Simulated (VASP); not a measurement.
# CaPbO3 (R3c) in VASP: single point with r2SCAN+rVV10

Aim: the single point of CaPbO3 with r2SCAN+rVV10.

Program: VASP 6.6.1. These are calculated values, not measurements. Logs are shortened: lines on timing, memory, paths and dates and some standing lists are left out, and cuts for length are marked.

## 1. The cell of the first run

Symmetry: R3c, No. 161, trigonal system. Conventional cell: a = 5.761 Å, b = 5.761 Å, c = 14.624 Å, α = 90.00°, β = 90.00°, γ = 120.00°. Within 3.1 Å of Ca (site symmetry 3) lie 6 O at 2.31 to 2.43 Å. Within 2.8 Å of Pb (site symmetry 3) lie 6 O at 2.14 to 2.24 Å. O (site symmetry 1) has 2 Pb at 2.14 to 2.24 Å and 2 Ca at 2.31 to 2.43 Å and 6 O at 2.90 to 3.09 Å within 3.1 Å.

## 2. Single point, r2SCAN+rVV10

Input file POSCAR:

```
CaPbO3
1.0
    2.8804821523      1.6630471445      4.8745813791
   -2.8804821523      1.6630471445      4.8745813791
    0.0000000000     -3.3260942935      4.8745813775
Ca Pb O
2 2 6
Direct
    0.7107188277      0.7107188277      0.7107188277
    0.2107188277      0.2107188277      0.2107188277
    0.9889301333      0.9889301333      0.9889301333
    0.4889301333      0.4889301333      0.4889301333
    0.7836272849      0.3614152221      0.1268095320
    0.1268095320      0.7836272849      0.3614152221
    0.3614152221      0.1268095320      0.7836272849
    0.8614152221      0.2836272849      0.6268095320
    0.2836272849      0.6268095320      0.8614152221
    0.6268095320      0.8614152221      0.2836272849
```

Input file INCAR.step1:

```
PREC = Accurate
ENCUT = 660
ISMEAR = -1
SIGMA = 0.03
LREAL = False
LASPH = True
NELM = 120
NBANDS = 53
GGA = PE
ALGO = Normal
EDIFF = 1E-5
LWAVE = True
LCHARG = False
GGA_COMPAT = False
```

Input file INCAR.step2:

```
PREC = Accurate
ENCUT = 660
EDIFF = 1E-6
ISMEAR = -1
SIGMA = 0.03
LREAL = False
LASPH = True
NELM = 120
ALGO = Normal
ISIF = 2
LWAVE = False
LCHARG = True
METAGGA = R2SCAN
LMIXTAU = True
LUSE_VDW = True
IVDW_NL = 2
BPARAM = 11.95
CPARAM = 0.0093
LELF = True
LVHAR = True
NBANDS = 53
ISTART = 1
GGA_COMPAT = False
```

Input file KPOINTS:

```
Automatic mesh
0
Gamma
  6 6 6
```

Potentials or basis: VASP PAW PBE potentials, release 64 (Ca_sv, Pb_d, O).

The run is started by

```console
cat potpaw_PBE.64/Ca_sv/POTCAR potpaw_PBE.64/Pb_d/POTCAR potpaw_PBE.64/O/POTCAR > POTCAR
cp INCAR.step1 INCAR
mpirun -np 1 vasp_std > vasp.out
cp INCAR.step2 INCAR
mpirun -np 1 vasp_std > vasp.out
```

OUTCAR:

```text
PREC = Accurate
   ENCUT = 660
   EDIFF = 1E-6
   ISMEAR = -1
   LREAL = False
   LASPH = True
   NELM = 120
   ISIF = 2
   METAGGA = R2SCAN
   IVDW_NL = 2
   BPARAM = 11.95
   ISTART = 1

 ion  position               nearest neighbor table
   1  0.711  0.711  0.711-   5 2.31   6 2.31   7 2.31  10 2.43   9 2.43   8 2.43   4 3.24   3 3.42
                             3 3.42   3 3.42
   2  0.211  0.211  0.211-   8 2.31   9 2.31  10 2.31   7 2.43   6 2.43   5 2.43   3 3.24   4 3.42
                             4 3.42   4 3.42
   3  0.989  0.989  0.989-   8 2.14  10 2.14   9 2.14   6 2.24   7 2.24   5 2.24   2 3.24   1 3.42
                             1 3.42   1 3.42   4 4.12   4 4.12   4 4.12   4 4.12   4 4.12   4 4.12
   4  0.489  0.489  0.489-   5 2.14   7 2.14   6 2.14   9 2.24  10 2.24   8 2.24   1 3.24   2 3.42
                             2 3.42   2 3.42   3 4.12   3 4.12   3 4.12   3 4.12   3 4.12   3 4.12
   5  0.784  0.361  0.127-   4 2.14   3 2.24   1 2.31   2 2.43
   6  0.127  0.784  0.361-   4 2.14   3 2.24   1 2.31   2 2.43
   7  0.361  0.127  0.784-   4 2.14   3 2.24   1 2.31   2 2.43
   8  0.861  0.284  0.627-   3 2.14   4 2.24   2 2.31   1 2.43
   9  0.284  0.627  0.861-   3 2.14   4 2.24   2 2.31   1 2.43
  10  0.627  0.861  0.284-   3 2.14   4 2.24   2 2.31   1 2.43

  LATTYP: Found a trigonal (rhomboedric) cell.
 ALAT       =     5.9012241828
 COS(alpha) =     0.5234854719

  Lattice vectors:

 A1 = (   2.8804821523,   1.6630471445,   4.8745813791)
 A2 = (  -2.8804821523,   1.6630471445,   4.8745813791)
 A3 = (   0.0000000000,  -3.3260942935,   4.8745813775)

Analysis of symmetry for initial positions (statically):
=====================================================================
 Subroutine PRICEL returns:
 Original cell was already a primitive cell.

 Routine SETGRP: Setting up the symmetry group for a
 trigonal (rhombohedral) supercell.

 Subroutine GETGRP returns: Found  6 space group operations
 (whereof  3 operations were pure point group operations)
 out of a pool of 12 trial point group operations.

The static configuration has the point symmetry C_3 .
 The point group associated with its full space group is C_3v.

Analysis of symmetry for dynamics (positions and initial velocities):
=====================================================================
 Subroutine PRICEL returns:
 Original cell was already a primitive cell.

 Routine SETGRP: Setting up the symmetry group for a
 trigonal (rhombohedral) supercell.

 Subroutine GETGRP returns: Found  6 space group operations
 (whereof  3 operations were pure point group operations)
 out of a pool of 12 trial point group operations.

The dynamic configuration has the point symmetry C_3 .
 The point group associated with its full space group is C_3v.

 Subroutine INISYM returns: Found  6 space group operations
 (whereof  3 operations are pure point group operations),
 and found     1 'primitive' translations

----------------------------------------------------------------------------------------

                                     Primitive cell

  volume of cell :     140.1065

  direct lattice vectors                    reciprocal lattice vectors
     2.880482152  1.663047144  4.874581379     0.173582051  0.100217644  0.068381940
    -2.880482152  1.663047144  4.874581379    -0.173582051  0.100217644  0.068381940
     0.000000000 -3.326094294  4.874581378     0.000000000 -0.200435288  0.068381940

  length of vectors
     5.901224183  5.901224183  5.901224183     0.211779117  0.211779117  0.211779117

  position of ions in fractional coordinates (direct lattice)
     0.710718828  0.710718828  0.710718828
     0.210718828  0.210718828  0.210718828
     0.988930133  0.988930133  0.988930133
     0.488930133  0.488930133  0.488930133
     0.783627285  0.361415222  0.126809532
     0.126809532  0.783627285  0.361415222
     0.361415222  0.126809532  0.783627285
     0.861415222  0.283627285  0.626809532
     0.283627285  0.626809532  0.861415222
     0.626809532  0.861415222  0.283627285

  ion indices of the primitive-cell ions
   primitive index   ion index
                 1           1
                 2           2
                 3           3
                 4           4
                 5           5
                 6           6
                 7           7
                 8           8
                 9           9
                10          10

----------------------------------------------------------------------------------------

 KPOINTS: Automatic mesh

Automatic generation of k-mesh.
 Grid dimensions read from file:
 generate k-points for:    6    6    6

 Generating k-lattice:

  Cartesian coordinates                     Fractional coordinates (reciprocal lattice)
     0.028930342  0.016702941  0.011396990     0.166666667  0.000000000  0.000000000
    -0.028930342  0.016702941  0.011396990     0.000000000  0.166666667  0.000000000
     0.000000000 -0.033405881  0.011396990    -0.000000000 -0.000000000  0.166666667

  Length of vectors
     0.035296519  0.035296519  0.035296519

  Shift w.r.t. Gamma in fractional coordinates (k-lattice)
     0.000000000  0.000000000  0.000000000

 Subroutine IBZKPT returns following result:
 ===========================================

 Found     32 irreducible k-points:

 Following reciprocal coordinates:
            Coordinates               Weight
  0.000000  0.000000  0.000000      1.000000
  0.166667  0.000000  0.000000      6.000000
  0.333333  0.000000 -0.000000      6.000000
  0.500000  0.000000  0.000000      3.000000
  0.166667  0.166667  0.000000      6.000000
  0.333333  0.166667  0.000000     12.000000
[... 16 lines left out ...]
  0.500000  0.500000  0.166667      6.000000
 -0.333333  0.500000  0.166667     12.000000
 [... further k-points ...]
   k-points           NKPTS =     32   k-points in BZ     NKDIM =     32   number of bands    NBANDS=     53
   number of dos      NEDOS =    301   number of ions     NIONS =     10
   total plane-waves  NPLWV = 125000
   dimension x,y,z NGX =    50 NGY =   50 NGZ =   50
   dimension x,y,z NGXF=   100 NGYF=  100 NGZF=  100
   ions per type =               2   2   6
   NGX,Y,Z   is equivalent  to a cutoff of  14.09, 14.09, 14.09 a.u.
   NGXF,Y,Z  is equivalent  to a cutoff of  28.17, 28.17, 28.17 a.u.
 SYSTEM =  unknown system
   PREC   = accura    normal or accurate (medium, high low for compatibility)
   ISTART =      1    job   : 0-new  1-cont  2-samecut
   ICHARG =      0    charge: 1-file 2-atom 10-const
   ISPIN  =      1    spin polarized calculation?
   LNONCOLLINEAR =      F non collinear calculations
   LSORBIT =      F    spin-orbit coupling
   LASPH  =      T    aspherical Exc in radial PAW
   ENCUT  =  660.0 eV  48.51 Ry    6.96 a.u.  12.36 12.36 12.36*2*pi/ulx,y,z
   NELM   =    120;   NELMIN=  2; NELMDL=  0     # of ELM steps
   EDIFF  = 0.1E-05   stopping-criterion for ELM
   LREAL  =      F    real-space projection
   EDIFFG = 0.1E-04   stopping-criterion for IOM
   NSW    =      0    number of steps for IOM
   IBRION =     -1    ionic relax: 0-MD 1-quasi-New 2-CG
   NFREE  =      0    steps in history (QN), initial steepest desc. (CG)
   ISIF   =      2    stress and relaxation
   ISYM   =      2    0-nonsym 1-usesym 2-fastsym
   POTIM  = 0.5000    time-step for ionic-motion
   TEBEG  =    0.0;   TEEND  =   0.0 temperature during run
   PSTRESS=    0.0 pullay stress
   NELECT =      84.0000    total number of electrons
   NUPDOWN=      -1.0000    fix difference up-down
   EMIN   =  10.00;   EMAX   =-10.00  energy-range for DOS
   EFERMI =   0.00;   METHOD = LEGACY
   ISMEAR =    -1;   SIGMA  =   0.03  broadening in eV -4-tet -1-fermi 0-gaus
   EFERMI_NEDOS =   21; number of points for ismear=-14 and -15
   IALGO  =     38    algorithm
   IMIX   =      4    mixing-type and parameters
     AMIX     =   0.40;   BMIX     =  1.00
     AMIX_MAG =   1.60;   BMIX_MAG =  1.00
  volume/ion in A,a.u.               =      14.01        94.55
  Fermi-wavevector in a.u.,A,eV,Ry     =   1.380432  2.608639 25.927176  1.905594
  Thomas-Fermi vector in A             =   2.505310
   LORBIT       =      0    0 simple, 1 ext, 2 COOP (PROOUT), +10 PAW based schemes
   METAGGA = R2SCAN    functional components
   LHFCALC =     F    Hartree Fock is set to
   AEXX    =    0.0000 exact exchange contribution
   IVDW_NL    =     2    kernel type
   BPARAM     =11.9500
   IVDW    =     0    specifies the selected vdW correction
   LEPSILON=     F    determine dielectric tensor
   LRPA    =     F    only Hartree local field effects (RPA)
 non-spin polarized calculation
  energy-cutoff  :      660.00
  volume of cell :      140.11
 maximum number of plane-waves:      5420
 NGX is ok and might be reduce to    50
   NGX = 25   NGY = 25   NGZ = 25

 number of electron      83.9999998 magnetization

 Free energy of the ion-electron system (eV)
  ---------------------------------------------------
  ext. energy  EPLUGINS =         0.00000000
  ---------------------------------------------------
  free energy    TOTEN  =      -179.65959034 eV

  energy without entropy =     -179.65959034  energy(sigma->0) =     -179.65959034

 E-fermi :   3.7258     XC(G=0): -11.2971

 val. band max:        2.9416354393   @ k =  -0.3333   0.3333   0.0000
 cond. band min:       4.2992827043   @ k =   0.0000   0.0000   0.0000
 fundamental gap:      1.3576472650
 Fermi energy:         3.7257681285

 k-point     1 :       0.0000    0.0000    0.0000
  band No.  band energies     occupation
      1     -35.6312      2.00000
      2     -35.6176      2.00000
      3     -16.4034      2.00000
      4     -16.4034      2.00000
      5     -16.2602      2.00000
      6     -15.9617      2.00000
[... 45 lines left out ...]
     52      12.1229      0.00000
     53      12.1552      0.00000
[... 1286 lines left out ...]
     52      12.0336      0.00000
     53      12.4103      0.00000

 [... further k-points ...]

------------------------ aborting loop because EDIFF is reached ----------------------------------------

  FORCE on cell =-STRESS in cart. coord.  units (eV):
  Direction    XX          YY          ZZ          XY          YZ          ZX
  --------------------------------------------------------------------------------------
  -------------------------------------------------------------------------------------
  Total        0.9068933      0.9068933      0.6971740      0.0000000      0.0000000      0.0000000
  in kB       10.3707093     10.3707093      7.9724798      0.0000000      0.0000000      0.0000000
  external PRESSURE =       9.5712995 kB  Pullay stress =       0.0000000 kB

 VOLUME and BASIS-vectors are now :
 -----------------------------------------------------------------------------
  energy-cutoff  :      660.00
  volume of cell :      140.11
      direct lattice vectors                 reciprocal lattice vectors
     2.880482152  1.663047144  4.874581379     0.173582051  0.100217644  0.068381940
    -2.880482152  1.663047144  4.874581379    -0.173582051  0.100217644  0.068381940
     0.000000000 -3.326094294  4.874581378     0.000000000 -0.200435288  0.068381940

 POSITION                                       TOTAL-FORCE (eV/Angst)
 -----------------------------------------------------------------------------------
      0.00000     -0.00000     10.39337        -0.000000     -0.000000      0.020149
      0.00000     -0.00000      3.08150        -0.000000     -0.000000      0.020149
      0.00000     -0.00000     14.46186        -0.000000      0.000000     -0.019288
      0.00000     -0.00000      7.14999        -0.000000      0.000000     -0.019288
      1.21617      1.48248      6.19975         0.003424     -0.002916     -0.000287
     -1.89195      0.31200      6.19975         0.000813      0.004424     -0.000287
      0.67578     -1.79448      6.19975        -0.004238     -0.001508     -0.000287
      1.66431     -0.18057      8.63704        -0.003424     -0.002916     -0.000287
     -0.98853     -1.35105      8.63704        -0.000813      0.004424     -0.000287
     -0.67578      1.53162      8.63704         0.004238     -0.001508     -0.000287
 -----------------------------------------------------------------------------------
    total drift:                                0.000000     -0.000000      0.001281

  FREE ENERGIE OF THE ION-ELECTRON SYSTEM (eV)
  ---------------------------------------------------
  free  energy   TOTEN  =      -179.6595903369 eV

  energy  without entropy=     -179.6595903369  energy(sigma->0) =     -179.65959034
```

Wall time 59 min (1 thread of AMD EPYC 7R13, shared host); peak memory 0.97 GiB.

What came out:

```
Free energy            : -179.6596 eV
Pressure               : 1.0 GPa
Largest force          : 0.020 eV/Å
Band gap on the k mesh : 1.36 eV (least direct gap 1.39 eV)
```

Forces on the atoms (eV/Å):
```
Ca   0.000  0.000  0.020
Ca   0.000  0.000  0.020
Pb   0.000  0.000 -0.019
Pb   0.000  0.000 -0.019
O    0.003 -0.003  0.000
O    0.001  0.004  0.000
O   -0.004 -0.002  0.000
O   -0.003 -0.003  0.000
O   -0.001  0.004  0.000
O    0.004 -0.002  0.000
```

Levels at points of the mesh, in eV from the valence-band top:
```csv
k point,band 40,band 41,band 42,band 43,band 44,band 45
"(0.00, 0.00, 0.00)",-0.23,-0.03,-0.03,1.36,5.09,7.26
"(0.50, 0.00, 0.00)",-0.31,-0.18,-0.18,3.35,3.35,7.37
"(0.50, 0.50, 0.00)",-0.29,-0.05,0.00,3.46,4.66,7.12
"(0.50, 0.50, 0.50)",-0.37,-0.37,-0.37,3.59,3.59,7.71
```

Caveat: the PAW data sets were made with another functional, which shifts forces and pressure a little; spin-orbit coupling is left out, which moves the levels of the heavy elements. A k mesh can miss the band edges.
